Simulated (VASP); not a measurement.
Here is the system:

```xyz
2
Lattice="0.0000 2.5700 2.5700 2.5700 0.0000 2.5700 2.5700 2.5700 0.0000" Properties=species:S:1:pos:R:3 pbc="T T T"
Eu     0.0000     0.0000     0.0000
O      2.5700     2.5700     2.5700
```

Computed with PBE GGA, VASP's PBE PAW potentials (set 64) (plane waves; VASP). Settings: EDIFF = 1E-2, 520 eV cut-off, 8×8×8 Γ-centred mesh, Gaussian smearing of 0.050 eV, potentials Eu_2 O.

The 4f electrons are frozen in the core of the lanthanide potential, so 4f levels, which can set the real gap, and their magnetism are missing.

### Question
Give the stress tensor in GPa (positive for a compressed cell).

### Answer

```
-6.70   0.00   0.00
 0.00  -6.70   0.00
 0.00   0.00  -6.70
```
The pressure is its mean diagonal, -6.70 GPa.

The compound is EuO in the rock salt structure. The cell was not relaxed at this level. The run is one of a series of settings (EDIFF = 1E-2 against the base run), some of them coarse on purpose.
